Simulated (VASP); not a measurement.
Consider the following.

```
PbO
1.0
    4.05666     0.00000     0.00000
    0.00000     4.05666     0.00000
    0.00000     0.00000     5.45208
Pb O
2 2
Direct
  0.50000   0.00000   0.78147
  0.00000   0.50000   0.21853
  0.50000   0.50000   0.00000
  0.00000   0.00000   0.00000
```

The numbers are results of PBE GGA, VASP's PBE PAW potentials (set 64) (plane waves; VASP), not measurements. Run with 600 eV cut-off, 6×6×4 Γ-centred mesh, Gaussian smearing of 0.050 eV, potentials Pb_d O.

Without a dispersion term in the relaxation, distances and binding between the weakly bound layers, chains or molecules are unreliable, and so is what depends on them. Unless said otherwise, spin-orbit coupling is left out, though it shifts the bands of the heavy elements here.

Each row applies one change to this cell, which was relaxed at other settings and keeps the small stress of the first row; at a fixed cut-off the stress holds a Pulay part, so it need not integrate to ΔE exactly. Stress is in GPa, positive when the cell is compressed; gaps are those on the k-mesh, and 0.00 means metallic.

| change | ΔE (meV/atom) | σxx | σyy | σzz | largest shear component, with its sign (GPa) | largest force (eV/Å) | gap (eV) |
|---|---|---|---|---|---|---|---|
| none | 0.0 | 0.04 | 0.04 | 0.07 | 0.00 | 0.014 | 1.68 |
| uniaxial strain of +1.5 % along y with the ions relaxed | 0.4 | -0.68 | -0.72 | 0.02 | 0.00 | 0.004 | 1.75 |
| uniaxial strain of -1.5 % along z | 1.7 | 0.84 | 0.84 | 1.22 | 0.00 | 0.236 | 1.69 |
| uniaxial strain of -4.0 % along y with the ions relaxed | 7.9 | 2.45 | 2.53 | 0.47 | 0.00 | 0.008 | 1.49 |
| shear strain γ_xy = +2.0 % with the ions relaxed | 1.4 | 0.08 | 0.08 | 0.11 | -1.01 | 0.003 | 1.67 |
| shear strain γ_yz = +1.5 % | 0.5 | 0.05 | 0.07 | 0.09 | -0.45 | 0.086 | 1.68 |
| atom 3 (O) moved by -0.075 Å along x | 4.1 | 0.25 | 0.09 | 0.13 | -0.38 | 0.446 | 1.68 |
| shear strain γ_xz = +1.0 % | 0.2 | 0.05 | 0.04 | 0.07 | -0.30 | 0.058 | 1.68 |
| isotropic strain of -0.5 % | 1.5 | 1.17 | 1.17 | 0.99 | 0.00 | 0.185 | 1.67 |

Failed runs are left out, and for metals the shear rows, which the mesh's noise covers.

The compound is PbO in the litharge structure.
